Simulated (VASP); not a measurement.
All values below come from PBEsol GGA, VASP's PBE PAW potentials (set 64) (plane waves; VASP).

Input for VASP

### POSCAR
```
Rb2MnF5
1
    5.9854600000     0.0000000000     0.0000000000
    0.0000000000     5.9854600000     0.0000000000
    0.0000000000     0.0000000000     4.1637200000
Rb Mn F
2 1 5
Direct
  0.0000000000   0.5000000000   0.5000000000
  0.5000000000   0.0000000000   0.5000000000
  0.0000000000   0.0000000000   0.0000000000
  0.0000000000   0.0000000000   0.5000000000
  0.7794800000   0.7794800000   0.0000000000
  0.2205200000   0.2205200000   0.0000000000
  0.2205200000   0.7794800000   0.0000000000
  0.7794800000   0.2205200000   0.0000000000
```

KPOINTS:
```
Automatic mesh
0
Gamma
3 3 4
0 0 0
```

### INCAR
```
ALGO  =  Normal   ! blocked Davidson
ISIF  =  2
EDIFF  =  1E-6   ! SCF stop (eV)
PREC  =  Accurate
LMAXMIX  =  4   ! l cut-off of mixed one-centre charges
NELM  =  100   ! most electronic steps
GGA  =  PS   ! PBEsol
LWAVE  =  .FALSE.
ISMEAR  =  -1   ! Fermi-Dirac
LORBIT  =  11   ! lm-projected
ISPIN  =  2   ! spin-polarised
LREAL  =  .FALSE.
LASPH  =  .TRUE.
SYSTEM  =  Rb2MnF5
ENCUT  =  400   ! plane-wave cut-off (eV)
SIGMA  =  0.05
LCHARG  =  .FALSE.
```

POTCAR, in this order: Rb_sv Mn_pv F (PBE.64 set). Program: vasp_std. The INCAR's line for the spin-polarised start is left out here.

Output of the run:

### OUTCAR
```
 ion  position               nearest neighbor table
   1  0.000  0.500  0.500-   5 2.98   6 2.98   7 2.98   8 2.98   5 2.98   6 2.98   7 2.98   8 2.98
                             4 2.99   4 2.99   3 3.65   3 3.65   3 3.65   3 3.65   2 4.23   2 4.23
   2  0.500  0.000  0.500-   5 2.98   6 2.98   7 2.98   8 2.98   5 2.98   6 2.98   7 2.98   8 2.98
                             4 2.99   4 2.99   3 3.65   3 3.65   3 3.65   3 3.65   1 4.23   1 4.23
   3  0.000  0.000  0.000-   5 1.87   6 1.87   7 1.87   8 1.87   4 2.08   4 2.08   1 3.65   1 3.65
                             2 3.65   2 3.65   1 3.65   1 3.65   2 3.65   2 3.65
   4  0.000  0.000  0.500-   3 2.08   3 2.08   1 2.99   2 2.99   1 2.99   2 2.99
   5  0.779  0.779  0.000-   3 1.87   2 2.98   1 2.98   1 2.98   2 2.98
   6  0.221  0.221  0.000-   3 1.87   2 2.98   1 2.98   1 2.98   2 2.98
   7  0.221  0.779  0.000-   3 1.87   2 2.98   1 2.98   1 2.98   2 2.98
   8  0.779  0.221  0.000-   3 1.87   2 2.98   1 2.98   1 2.98   2 2.98
  LATTYP: Found a simple tetragonal cell.
 ALAT       =     5.9854600000
 C/A-ratio  =     0.6956390987
 Subroutine PRICEL returns:
 Original cell was already a primitive cell.
 Subroutine GETGRP returns: Found 16 space group operations
The static configuration has the point symmetry D_4h.
The dynamic configuration has the point symmetry D_4h.
The overall configuration has the point symmetry D_4h.
 Subroutine INISYM returns: Found 16 space group operations
 Subroutine IBZKPT returns following result:
 Found      9 irreducible k-points:

 Following reciprocal coordinates:
            Coordinates               Weight
  0.000000  0.000000  0.000000      1.000000
  0.333333  0.000000  0.000000      4.000000
  0.333333  0.333333  0.000000      4.000000
  0.000000  0.000000  0.250000      2.000000
  0.333333  0.000000  0.250000      8.000000
  0.333333  0.333333  0.250000      8.000000
  0.000000  0.000000  0.500000      1.000000
  0.333333  0.000000  0.500000      4.000000
  0.333333  0.333333  0.500000      4.000000
   k-points           NKPTS =      9   k-points in BZ     NKDIM =      9   number of bands    NBANDS=     41
   number of dos      NEDOS =    301   number of ions     NIONS =      8
   total plane-waves  NPLWV =  44800
   dimension x,y,z NGX =    40 NGY =   40 NGZ =   28
   dimension x,y,z NGXF=    80 NGYF=   80 NGZF=   56
   ions per type =               2   1   5
   PREC   = accura    normal or accurate (medium, high low for compatibility)
   ISTART =      0    job   : 0-new  1-cont  2-samecut
   ICHARG =      2    charge: 1-file 2-atom 10-const
   ISPIN  =      2    spin polarized calculation?
   LNONCOLLINEAR =      F non collinear calculations
   LSORBIT =      F    spin-orbit coupling
   INIWAV =      1    electr: 0-lowe 1-rand  2-diag
   ENCUT  =  400.0 eV  29.40 Ry    5.42 a.u.   9.76  9.76  6.79*2*pi/ulx,y,z
   NELM   =    100;   NELMIN=  2; NELMDL= -5     # of ELM steps
   EDIFF  = 0.1E-05   stopping-criterion for ELM
   LREAL  =      F    real-space projection
   NLSPLINE    = F    spline interpolate recip. space projectors
   LMAXMIX     =    4 max onsite mixed and CHGCAR
   VOSKOWN=      0    Vosko Wilk Nusair interpolation
   EDIFFG = 0.1E-04   stopping-criterion for IOM
   NSW    =      0    number of steps for IOM
   NBLOCK =      1;   KBLOCK =      1    inner block; outer block
   IBRION =     -1    ionic relax: 0-MD 1-quasi-New 2-CG
   NFREE  =      0    steps in history (QN), initial steepest desc. (CG)
   ISIF   =      2    stress and relaxation
   ISYM   =      2    0-nonsym 1-usesym 2-fastsym
   TEIN   =    0.0    initial temperature
   TEBEG  =    0.0;   TEEND  =   0.0 temperature during run
   SMASS  =  -3.00    Nose mass-parameter (am)
   PSTRESS=    0.0 pullay stress
   NELECT =      66.0000    total number of electrons
   EFERMI =   0.00;   METHOD = LEGACY
   ISMEAR =    -1;   SIGMA  =   0.05  broadening in eV -4-tet -1-fermi 0-gaus
   IALGO  =     38    algorithm
   LDIAG  =      T    sub-space diagonalisation (order eigenvalues)
   IMIX   =      4    mixing-type and parameters
     AMIX     =   0.40;   BMIX     =  1.00
     AMIX_MAG =   1.60;   BMIX_MAG =  1.00
...
```

### OSZICAR
```
       N       E                     dE             d eps       ncg     rms          rms(c)
DAV:   1     0.543978652342E+03    0.54398E+03   -0.31518E+04  1620   0.129E+03
DAV:   2    -0.305344969328E+01   -0.54703E+03   -0.52710E+03  1814   0.362E+02
DAV:   3    -0.478376696034E+02   -0.44784E+02   -0.44605E+02  1915   0.113E+02
DAV:   4    -0.491388912533E+02   -0.13012E+01   -0.12989E+01  2181   0.163E+01
DAV:   5    -0.491693990566E+02   -0.30508E-01   -0.30505E-01  1968   0.221E+00    0.256E+01
DAV:   6    -0.431195287224E+02    0.60499E+01   -0.32660E+01  1838   0.449E+01    0.196E+01
DAV:   7    -0.430162757260E+02    0.10325E+00   -0.44373E+00  1628   0.217E+01    0.136E+01
DAV:   8    -0.429749903924E+02    0.41285E-01   -0.32137E-01  1820   0.324E+00    0.731E+00
DAV:   9    -0.429513656116E+02    0.23625E-01   -0.16955E-01  1844   0.397E+00    0.151E+00
DAV:  10    -0.429469664597E+02    0.43992E-02   -0.41994E-02  1701   0.214E+00    0.510E-01
DAV:  11    -0.429509289474E+02   -0.39625E-02   -0.66512E-03  1592   0.460E-01    0.277E-01
DAV:  12    -0.429537662681E+02   -0.28373E-02   -0.14169E-03  1654   0.285E-01    0.179E-01
DAV:  13    -0.429544115473E+02   -0.64528E-03   -0.17603E-04  1774   0.963E-02    0.110E-01
DAV:  14    -0.429553083219E+02   -0.89677E-03   -0.27932E-04  1497   0.109E-01    0.478E-02
DAV:  15    -0.429556303020E+02   -0.32198E-03   -0.15809E-04  1503   0.690E-02    0.229E-02
DAV:  16    -0.429556684275E+02   -0.38126E-04   -0.40886E-05  1508   0.402E-02    0.948E-03
DAV:  17    -0.429556699541E+02   -0.15266E-05   -0.35420E-06  1560   0.145E-02    0.878E-03
DAV:  18    -0.429556706306E+02   -0.67649E-06   -0.20564E-06  1196   0.102E-02
   1 F= -.42955671E+02 E0= -.42948256E+02  d E =-.148299E-01  mag=     4.0000
```

**OUTCAR**
```
------------------------ aborting loop because EDIFF is reached ----------------------------------------
  FORCE on cell =-STRESS in cart. coord.  units (eV):
  Direction    XX          YY          ZZ          XY          YZ          ZX
  --------------------------------------------------------------------------------------
  Total       -5.7579931     -5.7579931     -6.0883060      0.0000000      0.0000000      0.0000000
  in kB      -61.8450783    -61.8450783    -65.3928812      0.0000000      0.0000000      0.0000000
  external PRESSURE =     -63.0276793 kB  Pullay stress =       0.0000000 kB
  volume of cell :      149.17
      direct lattice vectors                 reciprocal lattice vectors
     5.985460000  0.000000000  0.000000000     0.167071537  0.000000000  0.000000000
     0.000000000  5.985460000  0.000000000     0.000000000  0.167071537  0.000000000
     0.000000000  0.000000000  4.163720000     0.000000000  0.000000000  0.240169848
 POSITION                                       TOTAL-FORCE (eV/Angst)
 -----------------------------------------------------------------------------------
      0.00000      2.99273      2.08186         0.000000      0.000000      0.000000
      2.99273      0.00000      2.08186         0.000000      0.000000      0.000000
      0.00000      0.00000      0.00000         0.000000      0.000000      0.000000
      0.00000      0.00000      2.08186         0.000000      0.000000      0.000000
      4.66555      4.66555      0.00000         0.025886      0.025886      0.000000
      1.31991      1.31991      0.00000        -0.025886     -0.025886      0.000000
      1.31991      4.66555      0.00000        -0.025886      0.025886      0.000000
      4.66555      1.31991      0.00000         0.025886     -0.025886     -0.000000
 -----------------------------------------------------------------------------------
    total drift:                               -0.000000     -0.000000     -0.000000
  FREE ENERGIE OF THE ION-ELECTRON SYSTEM (eV)
  ---------------------------------------------------
  free  energy   TOTEN  =       -42.9556706306 eV

  energy  without entropy=      -42.9408406866  energy(sigma->0) =      -42.94825566

 total charge

# of ion       s       p       d       tot
------------------------------------------
    1        1.933   5.363   0.018   7.315
    2        1.933   5.363   0.018   7.315
    3        0.284   6.339   4.866  11.489
    4        1.769   4.370   0.000   6.139
    5        1.770   4.355   0.000   6.125
    6        1.770   4.355   0.000   6.125
    7        1.770   4.355   0.000   6.125
    8        1.770   4.355   0.000   6.125
--------------------------------------------------
tot         13.002  38.855   4.902  56.759

 magnetization (x)

# of ion       s       p       d       tot
------------------------------------------
    1        0.000   0.000   0.000   0.000
    2        0.000   0.000   0.000   0.000
    3        0.026   0.026   3.594   3.646
    4        0.009   0.090   0.000   0.099
    5        0.001   0.028   0.000   0.029
    6        0.001   0.028   0.000   0.029
    7        0.001   0.028   0.000   0.029
    8        0.001   0.028   0.000   0.029
--------------------------------------------------
tot          0.039   0.227   3.595   3.861
```
(Selected blocks of OUTCAR.)

File OUTCAR:
```
 val. band max:        1.0970637339   @ k =   0.3333   0.3333   0.5000

 cond. band min:       1.2558374407   @ k =   0.3333   0.3333   0.5000


 Fermi energy:         1.1513187841

 spin component 1

 k-point     1 :       0.0000    0.0000    0.0000
  band No.  band energies     occupation
      1     -50.2442      1.00000
      2     -50.2442      1.00000
      3     -49.8216      1.00000
      4     -25.3648      1.00000
      5     -25.2898      1.00000
      6     -22.8326      1.00000
      7     -22.3757      1.00000
      8     -22.3551      1.00000
      9     -22.3551      1.00000
     10     -22.3398      1.00000
     11      -9.5755      1.00000
     12      -9.5755      1.00000
     13      -9.4577      1.00000
     14      -9.4577      1.00000
     15      -9.3920      1.00000
     16      -9.2204      1.00000
     17      -5.8947      1.00000
     18      -5.7152      1.00000
     19      -5.6618      1.00000
     20      -5.3032      1.00000
     21      -4.6800      1.00000
     22      -4.6800      1.00000
     23      -4.6098      1.00000
     24      -4.6098      1.00000
     25      -3.5948      1.00000
     26      -3.5948      1.00000
     27      -3.5663      1.00000
     28      -3.3616      1.00000
     29      -3.2719      1.00000
     30      -3.2719      1.00000
     31      -2.9425      1.00000
     32      -1.4120      1.00000
     33      -1.3641      1.00000
     34      -1.3641      1.00000
     35      -0.9125      1.00000
     36       1.4479      0.00265
     37       3.6750      0.00000
     38       6.2888      0.00000
     39       6.7468      0.00000
     40       6.9399      0.00000
     41       7.9802      0.00000

 k-point     2 :       0.3333    0.0000    0.0000
  band No.  band energies     occupation
      1     -50.2442      1.00000
      2     -50.2442      1.00000
      3     -49.8214      1.00000
      4     -25.3437      1.00000
      5     -25.3057      1.00000
...
```

At this cut-off the stress carries a Pulay error, which pulls relaxed volumes low. The run has a spin-polarised start. Other spin orders were not tried in this run.

The structure comes from a computed database's Rb2MnF5 entry (P4/mmm); how it stands against other phases isn't given here. The cell was not relaxed at this level.
